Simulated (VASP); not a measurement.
All values below come from PBEsol GGA, VASP's PBE PAW potentials (set 64) (plane waves; VASP).

A VASP calculation is set up with these files.

INCAR:
```
SYSTEM=TaN
PREC=Accurate; ENCUT=520; LREAL=.False.
LASPH=.True.
EDIFF=1E-7; NELM=100; ALGO=Normal
LMAXMIX=6
ISMEAR=-5
GGA=PS
ISIF=2
LWAVE=.False.; LCHARG=.True.; LORBIT=11
NEDOS=601
```

POSCAR:
```
TaN
1
    5.1943833033     0.0000000000     0.0000000000
   -2.5971916517     4.4984680269    -0.0000000000
    0.0000000000    -0.0000000000     2.9174172704
Ta N
3 3
Direct
  0.0000000000   0.0000000000   1.0000000000
  0.3333330000   0.6666670000   0.5000000000
  0.6666670000   0.3333330000   0.5000000000
  0.5000000000   0.0000000000   1.0000000000
  0.5000000000   0.5000000000   1.0000000000
  0.0000000000   0.5000000000   1.0000000000
```

File KPOINTS:
```
kpoints
0
Gamma
  8 8 12
```

POTCAR, in this order: Ta_pv N (PBE.64 set). Program: vasp_std.

Unless said otherwise, spin-orbit coupling is left out, though it shifts the bands of the heavy elements here.

**Question.** Estimate the energy per atom (σ→0), band gap (on the k-mesh).

**Answer.** 
```yaml
energy per atom (σ→0): -11.451 eV/atom
band gap (on the k-mesh): none (metal, semimetal or under 0.01 eV)
```

File OSZICAR:
```
...
DAV:  10    -0.687041885281E+02    0.94416E-03   -0.21392E-02  4868   0.844E-01    0.177E-01
DAV:  11    -0.687037065638E+02    0.48196E-03   -0.52554E-03  4912   0.459E-01    0.516E-02
DAV:  12    -0.687036766123E+02    0.29952E-04   -0.24155E-04  4892   0.110E-01    0.185E-02
DAV:  13    -0.687036771235E+02   -0.51124E-06   -0.19694E-05  5320   0.266E-02    0.492E-03
DAV:  14    -0.687036769108E+02    0.21272E-06   -0.18984E-06  5260   0.959E-03    0.196E-03
DAV:  15    -0.687036771176E+02   -0.20684E-06   -0.20033E-07  3276   0.344E-03    0.313E-04
DAV:  16    -0.687036770194E+02    0.98275E-07   -0.36887E-08  2696   0.125E-03
   1 F= -.68703677E+02 E0= -.68703677E+02  d E =0.000000E+00
```

The structure comes from a measured TaN entry (P6/mmm) of the Crystallography Open Database, whose conditions weren't checked. It was relaxed first, with N staying on the symmetric sites of P6/mmm. This is an older, idealised model of ε-TaN: in the accepted structure N is displaced from these sites and the symmetry is lower, so the energy here is that of the symmetric model.
